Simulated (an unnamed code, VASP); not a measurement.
# HfTe2 in two plane-wave programs, part 2 of 2

Aim: how closely do two programs agree when they are given the same cell, functional and k mesh? The cell is taken from a series of runs on this material, whose earlier steps may have relaxed, scaled, displaced or heated it; both programs get it as it stands.

VASP 6.6.1 and the unnamed code.

So far: The structure; VASP: zone-centre phonons, PBEsol.

## 3. The unnamed code: zone-centre phonons, PBEsol

Level of this step: the unnamed code beside VASP: Kohn-Sham DFT, plane waves, PBEsol (unnamed code).

The unnamed code runs on its PAW soft_1 files.

The same cell, functional, mesh and smearing now go to the unnamed code, which takes its cutoff from its data sets.

input.yaml

```yaml
crystal:
  lattice:
    - [4.0742985921, 0.0, 0.0]
    - [-2.0371492961, 3.5284460834, 0.0]
    - [0.0, 0.0, 30.424]
  atoms:
    - { symbol: Hf, position: [0.0, 0.0, 0.328687878] }
    - { symbol: Te, position: [0.3333333333, 0.6666666667, 0.3841887946] }
    - { symbol: Te, position: [0.6666666667, 0.3333333333, 0.2731869614] }
  periodic: [true, true, false]
kpoints:
  mp_grid: { grid: [12, 12, 1] }
hamiltonian:
  xc: pbesol
  pseudopotentials: { kind: paw, paw: { folder: soft_1 }, xc_functional: pbe }
scf:
  occupations: { method: methfessel_paxton, width: 0.2 }
output:
  eigenvalues: true
phonons:
  method: dfpt
```

Command:

```bash
$ dft run input.yaml --threads 4 --pin off --max-ram 16384MiB --backend cpu --events-out ev --progress --plain --runs-dir out
```

Numbers of over 12 decimals in the logs are rounded to 6 here.

What it wrote:

```text
Warning: crystal.symmetry: narrowed to the stabiliser of the run's FFT grids — unitary ops 12 → 6. A phonons.method: dfpt run fills in the rows of the dynamical matrix that it does not solve by its symmetry operations, which is exact only for operations that map its FFT grids onto themselves: filled in by any other, the frequencies could depend on the order in which like atoms are typed, or, by more than the grids' own error, on where the crystal sits among the grids' points. Excluded: 6 operations. The run can therefore solve more perturbations, solve them on more k-points, or both, and cost more. [rest of the remark cut]
Engine: dft, aarch64-unknown-linux-gnu
Pseudopotentials: kind: paw
Pseudopotential: Hf, paw, valence charge 26, recommended cutoff 420 eV (normal), soft_1/Hf.paw
Pseudopotential: Te, paw, valence charge 16, recommended cutoff 420 eV (normal), soft_1/Te.paw
Functional definition: PBEsol
  exchange = pbesol_x
  correlation = pbesol_c
Crystal: 3 atoms, lattice volume = 437.374 Å³
Basis set: ecut = 420 eV, 8525 PW (Γ), exchange–correlation on 60×60×432 points (8 copies of the dense FFT grid, shifted against one another)
Bands: 35, of which v1, the nominal top of the filled ones, is band 29 counted from 1 (28 counted from 0)
Symmetry: 12 space group operations
k-points: 43 of 144 (irreducible under 2 space group operations, time reversal used)
Non-local potential: Hf, projectors of the file, l = 0: 3, l = 1: 2, l = 2: 2, l = 3: 3
Non-local potential: Te, projectors of the file, l = 0: 2, l = 1: 2, l = 2: 2, l = 3: 1
PAW form: soft (Blöchl's): semilocal exchange-correlation on the pseudo side does not see the compensation charge
PAW frozen core: Hf, regenerated for the run's functional, and the local potential with it (the file was generated under x = pbe(κ = 0.804, μ = 0.219515), c = pbe(β = 0.066725))
PAW frozen core: Te, regenerated for the run's functional, and the local potential with it (the file was generated under x = pbe(κ = 0.804, μ = 0.219515), c = pbe(β = 0.066725))
PAW one-centre angular grid: Hf, 590 points (default); XC on 64 Gauss nodes
PAW one-centre angular grid: Te, 590 points (default); XC on 64 Gauss nodes
Initial density: superposition of atomic densities (neutral atoms: chi_scale 0, normalization atom)
Initial wavefunctions: pseudopotential atomic-orbital guess
Functional: x = pbesol(κ = 0.804, μ = 0.123457), c = pbesol(β = 0.046)
iter 1 solved again at ethr=2.28e-3 eV; its pass at ethr=3.10e-3 eV (dr2=1.32e0 eV) is discarded
SCF iter   1: F=—  HF=-29404.572930 eV  |F-HF|=—  |Δ(HF+E_count)|=         —  Δρ=1.41e-2  dr2=1.32e0  ethr=2.28e-3  ⟨swp⟩=1.6  Hψ=10831  notcnv=0
preconditioner: auto → LDOS  [insulator: Δε(μ)=0.458 eV  Ē_g=11.065 eV  σ=0.200 eV  W_gap=0.96  n_scr=60 (ndim 8)  ℏωp=9.7 eV  f_vac=0.756  D(μ)=0.16/eV (n_scr^D=2)  ε∞_Penn≈1.8  β→1.0]
SCF iter   2: F=—  HF=-29404.751190 eV  |F-HF|=—  |Δ(HF+E_count)|=   1.78e-1  S|Δr|=    0.00e0  Δρ=1.44e-2  dr2=1.96e0  ethr=2.27e-3  ⟨swp⟩=4.6  Hψ=4304  notcnv=0  defer=12
SCF iter   3: F=—  HF=-29404.249384 eV  |F-HF|=—  |Δ(HF+E_count)|=   5.02e-1  S|Δr|=    0.00e0  Δρ=3.31e-3  dr2=1.56e-1  ethr=2.27e-3  ⟨swp⟩=4.2  Hψ=3535  notcnv=0  defer=22
SCF iter   4: F=—  HF=-29404.223366 eV  |F-HF|=—  |Δ(HF+E_count)|=   2.60e-2  S|Δr|=    0.00e0  Δρ=1.38e-3  dr2=2.15e-2  ethr=2.69e-4  ⟨swp⟩=3.2  Hψ=3481  notcnv=0  defer=25
SCF iter   5: F=—  HF=-29404.218585 eV  |F-HF|=—  |Δ(HF+E_count)|=   4.78e-3  S|Δr|=    0.00e0  Δρ=4.15e-4  dr2=4.34e-4  ethr=3.70e-5  ⟨swp⟩=3.5  Hψ=2947  notcnv=0  defer=25
SCF iter   6: F=—  HF=-29404.218608 eV  |F-HF|=—  |Δ(HF+E_count)|=   2.25e-5  S|Δr|=    0.00e0  Δρ=9.09e-5  dr2=3.02e-5  ethr=7.48e-7  ⟨swp⟩=3.0  Hψ=3281  notcnv=0  defer=25
SCF iter   7: F=—  HF=-29404.218616 eV  |F-HF|=—  |Δ(HF+E_count)|=   8.24e-6  S|Δr|=    0.00e0  Δρ=2.23e-5  dr2=1.24e-6  ethr=5.20e-8  ⟨swp⟩=3.0  Hψ=3396  notcnv=0  defer=25
SCF iter   8: F=—  HF=-29404.218699 eV  |F-HF|=—  |Δ(HF+E_count)|=   8.26e-5  S|Δr|=    0.00e0  Δρ=7.39e-6  dr2=9.44e-8  ethr=2.14e-9  ⟨swp⟩=3.0  Hψ=3145  notcnv=0  defer=21
SCF iter   9: F=—  HF=-29404.218700 eV  |F-HF|=—  |Δ(HF+E_count)|=   9.43e-7  S|Δr|=    0.00e0  Δρ=1.54e-6  dr2=5.76e-9  ethr=1.63e-10  ⟨swp⟩=3.6  Hψ=3098  notcnv=0  defer=21
SCF iter  10: F=—  HF=-29404.218700 eV  |F-HF|=—  |Δ(HF+E_count)|=   6.64e-8  S|Δr|=    0.00e0  Δρ=1.78e-7  dr2=9.28e-11  ethr=9.94e-12  ⟨swp⟩=2.8  Hψ=2839  notcnv=0  defer=21
SCF iter  11: F=-29404.218700 eV  HF=-29404.218700 eV  |F-HF|=1.02e-10  |Δ(HF+E_count)|=   2.88e-9  S|Δr|=    0.00e0  Δρ=3.16e-8  dr2=4.72e-12  ethr=1.00e-12  ⟨swp⟩=22.4  Hψ=12872  notcnv=0
SCF 1 converged in 11 iterations: F = -29404.218700 eV  dr2 = 4.72e-12
  greatest PAW one-centre occupation: 0.998 electrons in one spin orbital (limit 2), on the Hf atom at site 0 (counted from 0), in its partial waves of l = 3
DFPT response loops at Γ: preconditioner auto → none (partly filled bands, converged f_vac=0.763); β = 0.50; Broyden in place of MSR1
SCF converged after 11 iterations
Stability not checked: this state was not tested for a lower state beside it, because cold or Methfessel-Paxton smearing, or corrected tetrahedra, fill the levels in a way that the test cannot read (fill_not_monotonic; see scf.lower_state_search)
Free energy (F): -29404.218700 eV
Harris-Foulkes:  -29404.218700 eV  (|F-HF|=1.02e-10)
Internal energy: -29404.219288 eV  (E = F + TS)
E sigma→0 (E₀):  -29404.218847 eV
Entropy (-TS):   0.000588 eV (0.196 meV/atom)
Fermi energy:    -4.862244 eV
Step filling:    the computed levels leave a gap of 0.0027 eV = 0.0 smearing widths at the electron count; against every level under it full and every level over it empty, smearing changes F+E_penalty+E_count by -1.109 meV and its σ→0 estimate by -1.256 meV
--- Per-component energies (eV) ---
  E_band       = -1581.315233
  E_kinetic    = 749.024505
  E_local      = -138931.808556  (includes V_loc(G=0)·N_el)
  E_nonlocal   = 204.902990
  E_hartree    = 68854.761528
  E_xc         = -504.905891
  E_vxc        = -454.923553  (∫ρ·V_xc dr)
  E_paw        = -16765.793588  (= ΣΔE_a)
  E_vpaw       = -858.034020  (= ΣTr[D̂ρ^β])
  E_aug_tail   = 0.000263  (compensation charges beyond the density's cutoff)
  E_ewald      = 56987.598782
  E_core_change = 2.000679  (= ΣΔE_core)
  E_smearing   = 0.000588  (= −TS)
  E_closure    = -0.000000  (closes the sum)
  Σ components = -29404.218700   (vs F -29404.218700, Δ=0.00e0)
--- Band table (eV; the first three rows and the last of 43) ---
  k-point 0: bands = [... 25 lower, -7.2522, -6.0418, -4.7976, -4.7976, -4.1465, -4.1465, -3.8207, -1.0666, ... 2 higher]
  k-point 1: bands = [... 25 lower, -7.2269, -5.8735, -5.5242, -5.1365, -4.1056, -3.8026, -3.4942, -1.3155 (-1.3155°), ... 2 higher]
  k-point 2: bands = [... 25 lower, -7.1671, -6.6036, -5.6905, -5.5995, -4.2725, -3.3496, -3.0940, -1.7453, ... 2 higher]
  k-point 42: bands = [... 25 lower, -7.8155, -7.3119, -7.2339, -6.5144, -3.6430, -3.1682, -2.8779, -1.7046, ... 2 higher]
  ° read free of the cell's end (the report's vacuum.weakly_bound_levels)
--- Phonons (Γ-DFPT): 6 representative perturbations + reference, on 43 of 144 k-points (Σ response iterations 26) ---
  ASR residual: 1.245e-4 → 0.000e0 eV/Å²; symmetrization residual: 9.127e-5 eV/Å²
  The last average, over the group as it would stand without the narrowing to the FFT grids, took up to 6.054e-6 eV/Å² of the zone centre's force constants
  ASR residual per site (eV/Å²): 4.68e-5 1.25e-4 4.53e-5
  Γ frequencies (cm⁻¹): 0.00 0.00 0.00 86.17 86.17 102.15 102.15 133.19 166.99
  non-analytic LO–TO correction: not included (Born effective charges unavailable; polar crystals: no LO–TO splitting at Γ)
```

The job ended after 2.5 min (4 threads of Arm Neoverse V1, shared host; peak memory 2.4 GiB).

## 4. Side by side

Known differences besides the potentials themselves: the unnamed code cuts the interaction across the vacuum, VASP repeats the sheet without a dipole correction; the data sets hold 58 valence electrons in the unnamed code (on its PAW soft_1 files) and 22 in VASP; the cutoff is 420 eV in the unnamed code and 500 eV in VASP; the unnamed code makes its cores anew for this functional, VASP keeps those of its PBE data sets. Total energies have different zeros and are not compared.

The two programs side by side:

| quantity | unnamed code | VASP | difference |
| --- | --- | --- | --- |
| optical mode 1 to 2 (cm⁻¹) | 86.2 | 85.1 | +1.21 % |
| optical mode 3 to 4 (cm⁻¹) | 102.2 | 102.0 | +0.15 % |
| optical mode 5 (cm⁻¹) | 133.2 | 133.2 | -0.02 % |
| optical mode 6 (cm⁻¹) | 167.0 | 166.5 | +0.27 % |

Modes are paired by rising frequency, not by their patterns, so a pair may set unlike modes beside each other; they are those without the splitting of longitudinal modes. Where the cell holds vacuum, a pressure given here is an average over it and none of the material.

## 5. Results

```json
{
  "r.m.s. difference of the optical zone-centre modes, each program's sorted by frequency (zone-centre phonons, PBEsol)": "0.63 cm⁻¹",
  "difference in optical mode 1 to 2 (zone-centre phonons, PBEsol)": "+1.2 %"
}
```

What this shows: The r.m.s. difference of the optical zone-centre modes, each program's sorted by frequency is 0.63 cm⁻¹ (zone-centre phonons, PBEsol). The data sets hold unlike numbers of valence electrons (58 in the unnamed code and 22 in VASP), so part of the differences may come from the potentials. Among the rows given in per cent, the largest difference of the zone-centre phonons, PBEsol pair is in optical mode 1 to 2, +1.2 %. Such differences can come from data sets, numerical settings and the points named under the comparisons, not from the functional's error against experiment.

[Lines on the potential files, build, host, timing and source positions are cut from VASP's logs without a mark.]

[Logs are printed without paths, hosts, clocks, repeated set-up lines and the standing remarks that a program may print on its own settings, such as how far it seeks lower states.]

[Hosts, paths, dates, database ids (printed as entryN), source tags and the programs' standing remarks are cut or masked in the printed files.]

[VASP runs that did not converge can be left out without a line of their own.]
